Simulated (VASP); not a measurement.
The input files of a VASP run:

POSCAR:
```
CdO
1
    0.0000000000     2.3855926345     2.3855926345
    2.3855926345     0.0000000000     2.3855926345
    2.3855926345     2.3855926345     0.0000000000
Cd O
1 1
Direct
  0.0000000000   0.0000000000   0.0000000000
  0.5000000000   0.5000000000   0.5000000000
```

**KPOINTS**
```
Automatic mesh
0
Gamma
10 10 10
0 0 0
```

INCAR:
```
PREC = Accurate
METAGGA = R2SCAN
LMIXTAU = .True.
LMAXMIX = 4
SIGMA = 0.05   # width (eV)
NELM = 100
LWAVE = .False.
EDIFF = 1E-7   # SCF stop (eV)
ISMEAR = 0
LASPH = .True.   # aspherical one-centre terms
ALGO = Normal   # blocked Davidson
SYSTEM = CdO
ENCUT = 520
LREAL = .False.
ISIF = 2
LCHARG = .False.
```

POTCAR, in this order: Cd O (PBE.64 set). Program: vasp_std.

Task: Translate this r2SCAN calculation to the unnamed code.

Result: One equivalent input (not run):
Unnamed-code input:
```yaml
crystal:
  lattice:
    - [0.0000000, 2.3855926, 2.3855926]
    - [2.3855926, 0.0000000, 2.3855926]
    - [2.3855926, 2.3855926, 0.0000000]
  atoms:
    - { symbol: Cd, position: [0.0000000, 0.0000000, 0.0000000] }
    - { symbol: O, position: [0.5000000, 0.5000000, 0.5000000] }
kpoints:
  mp_grid: { grid: [10, 10, 10] }
hamiltonian:
  xc: r2scan
  pseudopotentials: { kind: paw }
scf:
  occupations: { method: gaussian, width: 0.05 }
  max_iter: 100
output: { forces: true, stress: true, eigenvalues: true }
```
Limits of the translation: each code has its own PAW files, so the cut-off isn't converted (ENCUT is set for VASP's; basis.ecutwfc is left out, and the unnamed code then takes the one that its files recommend); the unnamed code stops its SCF on the density residual and VASP on the energy change (EDIFF).

The compound is CdO in the rock salt structure. This cell is one point of a volume scan, at 1.03 of the reference volume.
